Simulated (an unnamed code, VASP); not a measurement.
# Si7C in two plane-wave programs, part 2 of 2

Aim: how closely do two programs agree when they are given the same cell, functional and k mesh? The cell is generated by rule, not measured, and may not be a known phase. The cell is taken from a series of runs on this material, whose earlier steps may have relaxed, scaled, displaced or heated it; both programs get it as it stands.

VASP 6.6.1 and the unnamed code.

So far: Set-up; VASP: zone-centre phonons, PBEsol.

### 2. VASP: zone-centre phonons, PBEsol (continued)

Level of this step: PBEsol; plane waves and PAW (C, Si); invented cell (VASP).

Numbers of over 12 decimals in the logs are rounded to 6 here.

From OUTCAR (step 2):

```text
ion  position               nearest neighbor table
   1  0.000  0.000  0.000-   5 2.00   6 2.00   7 2.00   8 2.00
   2  0.500  0.500  0.000-   5 2.32   6 2.32   7 2.32   8 2.32
   3  0.500  0.000  0.500-   5 2.32   6 2.32   7 2.32   8 2.32
   4  0.000  0.500  0.500-   5 2.32   6 2.32   7 2.32   8 2.32
   5  0.224  0.224  0.224-   1 2.00   2 2.32   3 2.32   4 2.32
   6  0.776  0.776  0.224-   1 2.00   2 2.32   3 2.32   4 2.32
   7  0.776  0.224  0.776-   1 2.00   2 2.32   3 2.32   4 2.32
   8  0.224  0.776  0.776-   1 2.00   2 2.32   3 2.32   4 2.32

  LATTYP: Found a simple cubic cell.
 ALAT       =     5.1591347225

 Subroutine GETGRP returns: Found 24 space group operations
 (whereof 24 operations were pure point group operations)

The static configuration has the point symmetry T_d .

 Found     20 irreducible k-points:

   k-points           NKPTS =     20   k-points in BZ     NKDIM =     20   number of bands    NBANDS=     24

   dimension x,y,z NGX =    42 NGY =   42 NGZ =   42
   dimension x,y,z NGXF=    84 NGYF=   84 NGZF=   84

   ENCUT  =  600.0 eV  44.10 Ry    6.64 a.u.  10.30 10.30 10.30*2*pi/ulx,y,z

   NELECT =      32.0000    total number of electrons

 k-points in reciprocal lattice and weights: Automatic mesh
   0.00000000  0.00000000  0.00000000       0.005
   0.16666667  0.00000000  0.00000000       0.028
   0.33333333  0.00000000  0.00000000       0.028
   0.50000000  0.00000000  0.00000000       0.014
   0.16666667  0.16666667  0.00000000       0.056
   0.33333333  0.16666667  0.00000000       0.111
   0.50000000  0.16666667  0.00000000       0.056
   0.33333333  0.33333333  0.00000000       0.056
   0.50000000  0.33333333  0.00000000       0.056
[...]
0.50000000  0.50000000  0.33333333       0.028
   0.50000000  0.50000000  0.50000000       0.005

 average (electrostatic) potential at core
       1 -48.7645       2 -81.9595       3 -81.9595       4 -81.9595       5 -82.4690
       6 -82.4690       7 -82.4690       8 -82.4690

  Total        0.1193557      0.1193557      0.1193557      0.0000000     -0.0000000     -0.0000000
  in kB        1.3925894      1.3925894      1.3925894      0.0000000     -0.0000000     -0.0000000
  external PRESSURE =       1.3925894 kB  Pullay stress =       0.0000000 kB

  energy-cutoff  :      600.00
  volume of cell :      137.32
      direct lattice vectors                 reciprocal lattice vectors
     5.159134723  0.000000000  0.000000000     0.193830953  0.000000000  0.000000000
     0.000000000  5.159134723  0.000000000     0.000000000  0.193830953  0.000000000
     0.000000000  0.000000000  5.159134723     0.000000000  0.000000000  0.193830953

 POSITION                                       TOTAL-FORCE (eV/Angst)
 -----------------------------------------------------------------------------------
[...]
4.00416      4.00416      1.15497        -0.002082     -0.002082      0.002082
      4.00416      1.15497      4.00416        -0.002082      0.002082     -0.002082
      1.15497      4.00416      4.00416         0.002082     -0.002082     -0.002082
 -----------------------------------------------------------------------------------
    total drift:                                0.000000      0.000000     -0.000000

 Eigenvectors and eigenvalues of the dynamical matrix
 ----------------------------------------------------

   1 f  =   17.149547 THz   107.753781 2PiTHz  572.047310 cm-1    70.924795 meV
             X         Y         Z           dx          dy          dz
      0.000000  0.000000  0.000000     0.620044    0.664965   -0.020095
      2.579567  2.579567  0.000000    -0.015514   -0.016638   -0.000826
      2.579567  0.000000  2.579567    -0.015514    0.027328    0.000503
      0.000000  2.579567  2.579567     0.025482   -0.016638    0.000503
      1.154974  1.154974  1.154974    -0.172847   -0.175004   -0.142102
      4.004161  4.004161  1.154974    -0.177392   -0.179550    0.148578
      4.004161  1.154974  4.004161    -0.022426   -0.039291    0.008319
      1.154974  4.004161  4.004161    -0.026972   -0.034745   -0.001843

   2 f  =   17.149547 THz   107.753781 2PiTHz  572.047310 cm-1    70.924795 meV
             X         Y         Z           dx          dy          dz
      0.000000  0.000000  0.000000    -0.473886    0.460749    0.624644
      2.579567  2.579567  0.000000     0.011857   -0.011529    0.025671
      2.579567  0.000000  2.579567     0.011857    0.018935   -0.015630
      0.000000  2.579567  2.579567    -0.019475   -0.011529   -0.015630
      1.154974  1.154974  1.154974    -0.046404   -0.091293   -0.099165
      4.004161  4.004161  1.154974     0.094896    0.050006   -0.102136
      4.004161  1.154974  4.004161     0.057821   -0.057190    0.005060
      1.154974  4.004161  4.004161     0.199121   -0.198490   -0.206361

   3 f  =   17.149547 THz   107.753781 2PiTHz  572.047310 cm-1    70.924795 meV
             X         Y         Z           dx          dy          dz
      0.000000  0.000000  0.000000     0.466920   -0.415414    0.660646
      2.579567  2.579567  0.000000    -0.011683    0.010394    0.027150
      2.579567  0.000000  2.579567    -0.011683   -0.017072   -0.016530
      0.000000  2.579567  2.579567     0.019189    0.010394   -0.016530
      1.154974  1.154974  1.154974    -0.102973   -0.060595   -0.112277
      4.004161  4.004161  1.154974     0.046470    0.088848   -0.100626
      4.004161  1.154974  4.004161    -0.196943    0.194469   -0.206247
      1.154974  4.004161  4.004161    -0.047499    0.045026   -0.006656

   4 f  =   14.453811 THz    90.815974 2PiTHz  482.127244 cm-1    59.776133 meV
             X         Y         Z           dx          dy          dz
      0.000000  0.000000  0.000000     0.000000    0.000000    0.000000
      2.579567  2.579567  0.000000     0.254486    0.254486   -0.000000
      2.579567  0.000000  2.579567    -0.254486   -0.000000   -0.353674
      0.000000  2.579567  2.579567    -0.000000   -0.254486    0.353674
      1.154974  1.154974  1.154974     0.048688   -0.298522    0.249835
      4.004161  4.004161  1.154974    -0.298522    0.048688   -0.249835
      4.004161  1.154974  4.004161     0.298522    0.298522    0.000000
      1.154974  4.004161  4.004161    -0.048688   -0.048688   -0.000000

   5 f  =   14.453811 THz    90.815974 2PiTHz  482.127244 cm-1    59.776133 meV
             X         Y         Z           dx          dy          dz
      0.000000  0.000000  0.000000     0.000000   -0.000000   -0.000000
      2.579567  2.579567  0.000000    -0.250042   -0.250128    0.000000
      2.579567  0.000000  2.579567     0.250042    0.000000   -0.359897
      0.000000  2.579567  2.579567    -0.000000    0.250128    0.359897
      1.154974  1.154974  1.154974     0.299438   -0.053923   -0.245514
      4.004161  4.004161  1.154974    -0.053882    0.299396    0.245514
      4.004161  1.154974  4.004161     0.053882    0.053923    0.000042
      1.154974  4.004161  4.004161    -0.299438   -0.299396   -0.000042

   6 f  =   14.453811 THz    90.815974 2PiTHz  482.127244 cm-1    59.776133 meV
             X         Y         Z           dx          dy          dz
      0.000000  0.000000  0.000000    -0.000000    0.000000   -0.000000
      2.579567  2.579567  0.000000    -0.356829    0.356769   -0.000000
      2.579567  0.000000  2.579567     0.356829   -0.000000   -0.000043
      0.000000  2.579567  2.579567     0.000000   -0.356769    0.000043
      1.154974  1.154974  1.154974    -0.175103    0.175132   -0.000029
      4.004161  4.004161  1.154974    -0.175145    0.175175    0.000029
      4.004161  1.154974  4.004161     0.175145   -0.175132   -0.350278
      1.154974  4.004161  4.004161     0.175103   -0.175175    0.350278

   7 f  =   14.036394 THz    88.193267 2PiTHz  468.203719 cm-1    58.049837 meV
             X         Y         Z           dx          dy          dz
      0.000000  0.000000  0.000000    -0.022198   -0.071057   -0.019169
      2.579567  2.579567  0.000000     0.105995    0.339301    0.123839
      2.579567  0.000000  2.579567     0.105995    0.459055    0.091533
      0.000000  2.579567  2.579567     0.143405    0.339301    0.091533
      1.154974  1.154974  1.154974     0.064381   -0.204106    0.081024
      4.004161  4.004161  1.154974     0.000830   -0.267657   -0.228144
      4.004161  1.154974  4.004161    -0.171195   -0.341249   -0.154552
      1.154974  4.004161  4.004161    -0.234746   -0.277698    0.007432

   8 f  =   14.036394 THz    88.193267 2PiTHz  468.203719 cm-1    58.049837 meV
             X         Y         Z           dx          dy          dz
      0.000000  0.000000  0.000000     0.071860   -0.016601   -0.021676
      2.579567  2.579567  0.000000    -0.343134    0.079270    0.140036
      2.579567  0.000000  2.579567    -0.343134    0.107248    0.103504
      0.000000  2.579567  2.579567    -0.464242    0.079270    0.103504
      1.154974  1.154974  1.154974     0.339209   -0.146893   -0.174781
      4.004161  4.004161  1.154974     0.267346   -0.218755    0.008419
      4.004161  1.154974  4.004161     0.284172    0.019482   -0.229818
      1.154974  4.004161  4.004161     0.212309    0.091345    0.063456

   9 f  =   14.036394 THz    88.193267 2PiTHz  468.203719 cm-1    58.049837 meV
             X         Y         Z           dx          dy          dz
      0.000000  0.000000  0.000000     0.015897   -0.024178    0.071218
      2.579567  2.579567  0.000000    -0.075908    0.115453   -0.460094
      2.579567  0.000000  2.579567    -0.075908    0.156201   -0.340069
      0.000000  2.579567  2.579567    -0.102699    0.115453   -0.340069
      1.154974  1.154974  1.154974    -0.016972   -0.237189    0.287023
      4.004161  4.004161  1.154974     0.219137   -0.001080    0.259567
      4.004161  1.154974  4.004161    -0.097131    0.051622    0.206864
      1.154974  4.004161  4.004161     0.138978   -0.184487    0.339726

  10 f  =   13.213015 THz    83.019822 2PiTHz  440.738741 cm-1    54.644615 meV
             X         Y         Z           dx          dy          dz
      0.000000  0.000000  0.000000    -0.001564    0.058984   -0.153522
      2.579567  2.579567  0.000000     0.004396   -0.165754   -0.485098
      2.579567  0.000000  2.579567     0.004396    0.186377    0.431421
      0.000000  2.579567  2.579567    -0.004943   -0.165754    0.431421
      1.154974  1.154974  1.154974    -0.103041   -0.141243   -0.007167
      4.004161  4.004161  1.154974     0.229325    0.191123   -0.131476
      4.004161  1.154974  4.004161    -0.230738    0.194510   -0.134863
      1.154974  4.004161  4.004161     0.101629   -0.137856   -0.003780

  11 f  =   13.213015 THz    83.019822 2PiTHz  440.738741 cm-1    54.644615 meV
             X         Y         Z           dx          dy          dz
      0.000000  0.000000  0.000000    -0.091671    0.127154    0.049787
      2.579567  2.579567  0.000000     0.257610   -0.357324    0.157318
      2.579567  0.000000  2.579567     0.257610    0.401781   -0.139910
      0.000000  2.579567  2.579567    -0.289662   -0.357324   -0.139910
    [... 145 further lines ...]
      4.004161  1.154974  4.004161    -0.266797   -0.103792   -0.229675
      1.154974  4.004161  4.004161    -0.266721   -0.103868   -0.229622

 ELASTIC MODULI CONTR FROM IONIC RELAXATION (kBar)
 Direction    XX          YY          ZZ          XY          YZ          ZX
 --------------------------------------------------------------------------------
 XX         -11.4931    -10.8559    -10.8559     -0.0000      0.0000     -0.0000
 YY         -10.8559    -11.4931    -10.8559     -0.0000      0.0000     -0.0000
 ZZ         -10.8559    -10.8559    -11.4931     -0.0000      0.0000     -0.0000
 XY          -0.0000     -0.0000     -0.0000   -420.4885      0.0000     -0.0000
 YZ           0.0000      0.0000      0.0000      0.0000   -420.4885      0.0000
 ZX          -0.0000     -0.0000     -0.0000     -0.0000     -0.0000   -420.4885
 --------------------------------------------------------------------------------
```

### 3. The unnamed code: zone-centre phonons, PBEsol

The unnamed code runs on its PAW soft_1 files.

The same cell, functional, mesh and smearing now go to the unnamed code, which takes its cutoff from its data sets.

input.yaml

```yaml
crystal:
  lattice:
    - [5.1591347225, 0.0, 0.0]
    - [0.0, 5.1591347225, 0.0]
    - [0.0, 0.0, 5.1591347225]
  atoms:
    - { symbol: C, position: [0.0, 0.0, 0.0] }
    - { symbol: Si, position: [0.5, 0.5, 0.0] }
    - { symbol: Si, position: [0.5, 0.0, 0.5] }
    - { symbol: Si, position: [0.0, 0.5, 0.5] }
    - { symbol: Si, position: [0.2238696363, 0.2238696363, 0.2238696363] }
    - { symbol: Si, position: [0.7761303637, 0.7761303637, 0.2238696363] }
    - { symbol: Si, position: [0.7761303637, 0.2238696363, 0.7761303637] }
    - { symbol: Si, position: [0.2238696363, 0.7761303637, 0.7761303637] }
kpoints:
  mp_grid: { grid: [6, 6, 6] }
hamiltonian:
  xc: pbesol
  pseudopotentials: { kind: paw, paw: { folder: soft_1 }, xc_functional: pbe }
scf:
  occupations: { method: gaussian, width: 0.02 }
output:
  eigenvalues: true
phonons:
  method: dfpt
```

Launch:

```bash
$ dft run input.yaml --threads 4 --pin off --max-ram 16384MiB --backend cpu --events-out ev --progress --plain --runs-dir out
```

The log of the run:

```text
Engine: dft, aarch64-unknown-linux-gnu
Pseudopotentials: kind: paw
Pseudopotential: C, paw, valence charge 4, recommended cutoff 420 eV (normal), soft_1/C.paw
Pseudopotential: Si, paw, valence charge 4, recommended cutoff 420 eV (normal), soft_1/Si.paw
Functional definition: PBEsol
  exchange = pbesol_x
  correlation = pbesol_c
Crystal: 8 atoms, lattice volume = 137.319 Å³
Basis set: ecut = 420 eV, 2721 PW (Γ), exchange–correlation on 72×72×72 points (8 copies of the dense FFT grid, shifted against one another)
Bands: 24, of which v1, the nominal top of the filled ones, is band 16 counted from 1 (15 counted from 0)
Symmetry: 24 space group operations
k-points: 112 of 216 (irreducible under 1 space group operation, time reversal used)
Non-local potential: C, projectors of the file, l = 0: 2, l = 1: 2, l = 2: 1
Non-local potential: Si, projectors of the file, l = 0: 2, l = 1: 2, l = 2: 1
PAW form: soft (Blöchl's): semilocal exchange-correlation on the pseudo side does not see the compensation charge
PAW frozen core: C, regenerated for the run's functional, and the local potential with it (the file was generated under x = pbe(κ = 0.804, μ = 0.219515), c = pbe(β = 0.066725))
PAW frozen core: Si, regenerated for the run's functional, and the local potential with it (the file was generated under x = pbe(κ = 0.804, μ = 0.219515), c = pbe(β = 0.066725))
PAW one-centre angular grid: C, 110 points (default); XC on 64 Gauss nodes
PAW one-centre angular grid: Si, 110 points (default); XC on 64 Gauss nodes
Initial density: superposition of atomic densities (chi_scale 0.1, normalization cell, long waves kept (reshape's long-wave potential 0.08 eV rms))
Initial wavefunctions: pseudopotential atomic-orbital guess
Functional: x = pbesol(κ = 0.804, μ = 0.123457), c = pbesol(β = 0.046)
SCF iter   1: F=—  HF=-4597.229232 eV  |F-HF|=—  |Δ(HF+E_count)|=         —  Δρ=5.61e-2  dr2=4.57e0  ethr=3.10e-3  ⟨swp⟩=7.8  Hψ=16947  notcnv=0
preconditioner: auto → Resta (q_TF=auto, 2.140 Å⁻¹)  ε∞=5.3  [insulator: Δε(μ)=0.313 eV  Ē_g=8.606 eV  σ=0.020 eV  W_gap=0.67  n_scr=26 (ndim 8)  ℏωp=17.9 eV  f_vac=0.000  D(μ)=0.71/eV (n_scr^D=0)  ε∞_Penn≈5.3]
SCF iter   2: F=—  HF=-4596.168055 eV  |F-HF|=—  |Δ(HF+E_count)|=    1.06e0  Δρ=2.98e-2  dr2=1.28e0  ethr=3.10e-3  ⟨swp⟩=2.4  Hψ=5976  notcnv=0  defer=306
SCF iter   3: F=—  HF=-4595.819094 eV  |F-HF|=—  |Δ(HF+E_count)|=   3.49e-1  Δρ=8.65e-3  dr2=1.54e-1  ethr=3.10e-3  ⟨swp⟩=3.2  Hψ=4538  notcnv=0  defer=306
SCF iter   4: F=—  HF=-4595.787199 eV  |F-HF|=—  |Δ(HF+E_count)|=   3.19e-2  Δρ=1.78e-3  dr2=4.40e-3  ethr=4.81e-4  ⟨swp⟩=3.2  Hψ=6324  notcnv=0  defer=282
SCF iter   5: F=—  HF=-4595.789049 eV  |F-HF|=—  |Δ(HF+E_count)|=   1.85e-3  Δρ=4.18e-4  dr2=2.69e-4  ethr=1.38e-5  ⟨swp⟩=2.9  Hψ=4666  notcnv=0  defer=282
SCF iter   6: F=—  HF=-4595.789264 eV  |F-HF|=—  |Δ(HF+E_count)|=   2.15e-4  Δρ=5.93e-5  dr2=4.21e-6  ethr=8.41e-7  ⟨swp⟩=2.9  Hψ=4513  notcnv=0  defer=282
SCF iter   7: F=—  HF=-4595.789269 eV  |F-HF|=—  |Δ(HF+E_count)|=   5.13e-6  Δρ=7.44e-6  dr2=1.24e-7  ethr=1.32e-8  ⟨swp⟩=2.1  Hψ=4128  notcnv=0  defer=282
SCF iter   8: F=—  HF=-4595.789274 eV  |F-HF|=—  |Δ(HF+E_count)|=   4.74e-6  Δρ=1.25e-6  dr2=3.07e-9  ethr=3.88e-10  ⟨swp⟩=2.0  Hψ=4009  notcnv=0  defer=282
SCF iter   9: F=—  HF=-4595.789274 eV  |F-HF|=—  |Δ(HF+E_count)|=   2.16e-9  Δρ=1.72e-7  dr2=5.14e-11  ethr=9.60e-12  ⟨swp⟩=2.1  Hψ=3981  notcnv=0  defer=282
SCF iter  10: F=-4595.789274 eV  HF=-4595.789274 eV  |F-HF|=1.82e-12  |Δ(HF+E_count)|=  3.18e-11  Δρ=3.48e-8  dr2=2.53e-12  ethr=1.00e-12  ⟨swp⟩=14.5  Hψ=16498  notcnv=0
SCF 1 converged in 10 iterations: F = -4595.789274 eV  dr2 = 2.53e-12
  greatest PAW one-centre occupation: 0.637 electrons in one spin orbital (limit 2), on the C atom at site 0 (counted from 0), in its partial waves of l = 0
DFPT response loops at Γ: preconditioner auto → Kerker (q_TF=auto, 2.140 Å⁻¹) (partly filled bands, converged f_vac=0.000); β = 1.00, the filter's whole step (`scf.mixing.beta` (0.50) is not read by the response loops under this deck's `scf.mixing.preconditioner`; to damp them name `kerker` or `kerker_dos`, under which they read `scf.mixing.beta`, and type it under 1.00, their step now; both keys bind the ground state too); Broyden in place of MSR1
SCF converged after 10 iterations
Free energy (F): -4595.789274 eV
Harris-Foulkes:  -4595.789274 eV  (|F-HF|=1.82e-12)
Internal energy: -4595.789131 eV  (E = F + TS)
E sigma→0 (E₀):  -4595.789202 eV
Entropy (-TS):   -0.000143 eV (-0.018 meV/atom)
Fermi energy:    7.348274 eV
--- Per-component energies (eV) ---
  E_band       = 51.416535
  E_kinetic    = 372.254862
  E_local      = -269.673225  (includes V_loc(G=0)·N_el)
  E_nonlocal   = 183.580935
  E_hartree    = 88.828293
  E_xc         = -439.050420
  E_vxc        = -393.704332  (∫ρ·V_xc dr)
  E_paw        = -3580.183596  (= ΣΔE_a)
  E_vpaw       = -18.698563  (= ΣTr[D̂ρ^β])
  E_aug_tail   = 0.000272  (compensation charges beyond the density's cutoff)
  E_ewald      = -951.788278
  E_core_change = 0.242025  (= ΣΔE_core)
  E_smearing   = -0.000143  (= −TS)
  E_closure    = 0.000000  (closes the sum)
  Σ components = -4595.789274   (vs F -4595.789274, Δ=0.00e0)
--- Band table (eV; the first three rows and the last of 112) ---
  k-point 0: bands = [... 12 lower, 4.2971, 7.2321, 7.3544, 7.3544, 7.3544, 7.4449, 7.4449, 7.9341, ... 4 higher]
  k-point 1: bands = [... 12 lower, 4.2408, 6.6130, 6.9163, 6.9163, 7.4383, 7.8531, 8.2512, 8.3307, ... 4 higher]
  k-point 2: bands = [... 12 lower, 4.3638, 5.3215, 6.2097, 6.2097, 7.7067, 8.5066, 9.2494, 9.5953, ... 4 higher]
  k-point 111: bands = [... 12 lower, 6.2557, 6.2557, 6.8799, 6.8799, 6.8850, 9.6584, 9.6584, 9.6584, ... 4 higher]
--- Phonons (Γ-DFPT): 4 representative perturbations + reference, on 112 of 216 k-points (Σ response iterations 12) ---
  k mesh reduced under 1 symmetry operation, with k and −k counted as one. Each operation leaves every solved perturbation unchanged. A smaller set is not used because it would not reduce the number of displacements times k-points to solve
  ASR residual: 1.661e-5 → 0.000e0 eV/Å²; symmetrization residual: 1.375e-6 eV/Å²
  ASR residual per site (eV/Å²): 2.27e-6 1.66e-5 1.66e-5 1.66e-5 6.52e-6 6.52e-6 6.52e-6 6.52e-6
  Γ frequencies (cm⁻¹): 0.00 0.00 0.00 147.21 147.21 147.21 151.45 151.45 151.45 427.80 436.33 436.33 440.04 440.04 440.04 466.31 466.31 466.31 481.05 481.05 481.05 569.41 569.41 569.41
  non-analytic LO–TO correction: not included (Born effective charges unavailable; polar crystals: no LO–TO splitting at Γ)
```

Run time: 42 s. Hardware: 4 threads of Arm Neoverse V2, shared host; peak memory 1.4 GiB.

The column dr2 measures how far the density is from self-consistency, as an energy; F and HF (Harris–Foulkes) agree once it is small.

### 4. Comparison

Known differences besides the potentials themselves: the cutoff is 420 eV in the unnamed code and 600 eV in VASP; the unnamed code makes its cores anew for this functional, VASP keeps those of its PBE data sets. Total energies have different zeros and are not compared.

The two programs side by side:

| quantity | unnamed code | VASP | difference |
| --- | --- | --- | --- |
| optical mode 1 to 3 (cm⁻¹) | 147.2 | 146.8 | +0.30 % |
| optical mode 4 to 6 (cm⁻¹) | 151.4 | 150.7 | +0.51 % |
| optical mode 7 (cm⁻¹) | 427.8 | 428.1 | -0.07 % |
| optical mode 8 to 9 (cm⁻¹) | 436.3 | 436.8 | -0.11 % |
| optical mode 10 to 12 (cm⁻¹) | 440.0 | 440.7 | -0.16 % |
| optical mode 13 to 15 (cm⁻¹) | 466.3 | 468.2 | -0.40 % |
| optical mode 16 to 18 (cm⁻¹) | 481.1 | 482.1 | -0.22 % |
| optical mode 19 to 21 (cm⁻¹) | 569.4 | 572.0 | -0.46 % |

Modes are paired by rising frequency, not by their patterns, so a pair may set unlike modes beside each other; they are those without the splitting of longitudinal modes.

### 5. Results

```json
{
  "r.m.s. difference of the optical zone-centre modes, each program's sorted by frequency (zone-centre phonons, PBEsol)": "1.4 cm⁻¹",
  "difference in optical mode 4 to 6 (zone-centre phonons, PBEsol)": "+0.5 %"
}
```

The r.m.s. difference of the optical zone-centre modes, each program's sorted by frequency is 1.4 cm⁻¹ (zone-centre phonons, PBEsol). Among the rows given in per cent, the largest difference of the zone-centre phonons, PBEsol pair is in optical mode 4 to 6, +0.5 %. How closely two codes agree says nothing of how well the functional describes the real material.

[Lines on the potential files, build, host, timing and source positions are cut from VASP's logs without a mark.]

[Logs are printed without paths, hosts, clocks, repeated set-up lines and the standing remarks that a program may print on its own settings, such as how far it seeks lower states.]

[Hosts, paths, dates, database ids (printed as entryN), source tags and the programs' standing remarks are cut or masked in the printed files.]

[VASP runs that did not converge can be left out without a line of their own.]
